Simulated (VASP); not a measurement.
VASP ran on this input.

**POSCAR**
```
Cu3Au
1
    3.7500400443     0.0000000000     0.0000000000
    0.0000000000     3.7500051055     0.0000000000
    0.0000000000     0.0000000000     3.7499996911
Cu Au
3 1
Direct
  0.0000000000   0.5000000000   0.5000000000
  0.5000000000   0.0000000000   0.5000000000
  0.5000000000   0.5000000000   0.0000000000
  0.0000000000   0.0000000000   0.0000000000
```

### KPOINTS
```
Automatic mesh
0
Gamma
6 6 6
0 0 0
```

**INCAR**
```
SYSTEM = Cu3Au
PREC = Accurate
ENCUT = 400
EDIFF = 1E-6
NELM = 100
ALGO = Normal
LREAL = .FALSE.
LASPH = .TRUE.
ISMEAR = 1
SIGMA = 0.1
GGA = PE
LMAXMIX = 6
LWAVE = .FALSE.
LCHARG = .FALSE.
ISIF = 2
```

POTCAR, in this order: Cu Au (PBE.64 set). Program: vasp_std.

Question: One choice in this input is risky. Which, and does it do harm here?

Answer: The risk: the lattice vectors carry noise near SYMPREC. Here it does no harm: the run (PBE GGA, plane waves, VASP's PBE PAW potentials (set 64)) converges to the same energy and pressure as with the safe setting.
File OSZICAR:
```
       N       E                     dE             d eps       ncg     rms          rms(c)
DAV:   1     0.320164998717E+03    0.32016E+03   -0.17403E+04  1104   0.225E+03
DAV:   2     0.976751461992E+01   -0.31040E+03   -0.30163E+03  1042   0.399E+02
DAV:   3    -0.164049722928E+02   -0.26172E+02   -0.24864E+02  1396   0.154E+02
DAV:   4    -0.171849439732E+02   -0.77997E+00   -0.77442E+00  1450   0.276E+01
DAV:   5    -0.171952734571E+02   -0.10329E-01   -0.10325E-01  1530   0.264E+00    0.155E+01
DAV:   6    -0.156629748571E+02    0.15323E+01   -0.26010E+01  1192   0.114E+02    0.723E+00
DAV:   7    -0.146050129159E+02    0.10580E+01   -0.66788E+00  1272   0.837E+01    0.484E+00
DAV:   8    -0.145917602451E+02    0.13253E-01   -0.45139E-01  1504   0.835E+00    0.319E+00
DAV:   9    -0.145953378212E+02   -0.35776E-02   -0.30598E-01  1604   0.132E+01    0.199E+00
DAV:  10    -0.145644950706E+02    0.30843E-01   -0.14190E-01  1690   0.101E+01    0.128E-01
DAV:  11    -0.145655682895E+02   -0.10732E-02   -0.13773E-02  1338   0.120E+00    0.220E-01
DAV:  12    -0.145653866285E+02    0.18166E-03   -0.39705E-04  1476   0.242E-01    0.854E-02
DAV:  13    -0.145653440135E+02    0.42615E-04   -0.21889E-04  1544   0.160E-01    0.125E-02
DAV:  14    -0.145653448979E+02   -0.88445E-06   -0.20054E-05  1280   0.471E-02    0.608E-03
DAV:  15    -0.145653450084E+02   -0.11050E-06   -0.33260E-07   578   0.868E-03
   1 F= -.14565345E+02 E0= -.14565852E+02  d E =0.152165E-02
```

The compound is Cu3Au in the L1_2 structure. The cell was not relaxed at this level.
